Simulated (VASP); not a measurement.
A convergence study with VASP on Ca (fcc): one setting is varied, all else stays as given below, so the limit is that of these other settings. Each run relaxes cell and ions; the cell shown is the tightest run's result. The basis is that of the starting cell, so low cut-offs carry a Pulay error, which here makes the relaxed cell too small. Differences in volume are given as magnitudes.

```
Ca
1.0
    0.00000     2.76541     2.76541
    2.76541     0.00000     2.76541
    2.76541     2.76541     0.00000
Ca
1
Direct
  0.00000   0.00000   0.00000
```

Computed with PBE GGA, VASP's PBE PAW potentials (set 64) (plane waves; VASP). The tightest run used: 700 eV cut-off, 10×10×10 Γ-centred mesh, first-order Methfessel-Paxton smearing of 0.10 eV, potentials Ca_sv.

The reference is ENCUT = 700, which took about 50 core-seconds. Times come from single runs on busy shared machines, so they are rough: good to a factor of about 2.

**Question.** Of the settings ENCUT = 150; ENCUT = 200; ENCUT = 250; ENCUT = 300; ENCUT = 350; ENCUT = 400; ENCUT = 450; ENCUT = 500; ENCUT = 550; ENCUT = 600; ENCUT = 650; ENCUT = 700, which is the lowest that keeps the difference from the reference in relaxed volume (Å³/atom) within 0.1 from there on, and what does it cost?

**Answer.** ENCUT = 400; its cost over the reference is about 1/2.
```json
[
 {"setting": "ENCUT = 150", "difference in relaxed volume (Å³/atom)": "11.403", "cost over the reference": "within a factor of 2"},
 {"setting": "ENCUT = 200", "difference in relaxed volume (Å³/atom)": "3.531", "cost over the reference": "about 1/5"},
 {"setting": "ENCUT = 250", "difference in relaxed volume (Å³/atom)": "0.760", "cost over the reference": "about 1/5"},
 {"setting": "ENCUT = 300", "difference in relaxed volume (Å³/atom)": "0.411", "cost over the reference": "about 1/3"},
 {"setting": "ENCUT = 350", "difference in relaxed volume (Å³/atom)": "0.188", "cost over the reference": "about 1/3"},
 {"setting": "ENCUT = 400", "difference in relaxed volume (Å³/atom)": "0.060", "cost over the reference": "about 1/2"},
 {"setting": "ENCUT = 450", "difference in relaxed volume (Å³/atom)": "0.060", "cost over the reference": "about 1/2"},
 {"setting": "ENCUT = 500", "difference in relaxed volume (Å³/atom)": "0.061", "cost over the reference": "within a factor of 2"},
 {"setting": "ENCUT = 550", "difference in relaxed volume (Å³/atom)": "0.037", "cost over the reference": "within a factor of 2"},
 {"setting": "ENCUT = 600", "difference in relaxed volume (Å³/atom)": "0.010", "cost over the reference": "within a factor of 2"},
 {"setting": "ENCUT = 650", "difference in relaxed volume (Å³/atom)": "0.001", "cost over the reference": "within a factor of 2"},
 {"setting": "ENCUT = 700", "difference in relaxed volume (Å³/atom)": "0.000", "cost over the reference": "reference"}
]
```

Left out are rungs that failed or repeat a setting and relaxations that didn't move; long series are thinned to 24 rows.

The compound is Ca in the fcc structure.
